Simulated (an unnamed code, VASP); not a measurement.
## One calculation of SiSnF2, two programs

```
Si Sn F
1.0
     4.44310    0.00000    0.00000
    -2.22155    3.84784    0.00000
     0.00000    0.00000   32.00000
Si Sn F
1 1 2
Direct
  0.33333 0.66667 0.51067
  0.66667 0.33333 0.48976
  0.33333 0.66667 0.56184
  0.66667 0.33333 0.42898
```

The cell was built by a generator and needn't be a form met in nature.

Alike in both runs: functional PBE; dispersion D3(BJ); k mesh 9 × 9 × 1; occupations gaussian, width 0.02 eV; no spin polarisation.

The unnamed code relaxed the structure, and its values are those at the end. VASP's run is a single point on that final structure, the one shown.

|  | VASP | unnamed code |
| --- | --- | --- |
| version | VASP 6.6.1 | unnamed code |
| potentials or method | VASP PAW PBE potentials, release 64 (Si, Sn_d, F) | scalar-relativistic, plane waves, PAW |
| plane-wave cutoff (eV) | 520 | 420 |
| valence electrons in the cell | 32 | 32 |

The unnamed code gave:

| Property | Result |
| --- | --- |
| gap on the k mesh at the Fermi level (eV) | 0.40 |
| least direct gap on the mesh (eV) | 0.40 |
| rms of the force components (eV/Å) | 0.001 |

**Question.** What did VASP give for the same quantities?

**Answer.** gap on the k mesh at the Fermi level (eV): 0.40; least direct gap on the mesh (eV): 0.40; rms of the force components (eV/Å): 0.101.

Caveats: spin-orbit coupling is left out, which moves the levels of the heavy elements. A hybrid or GW would open this gap; PBE tends to underestimate it.
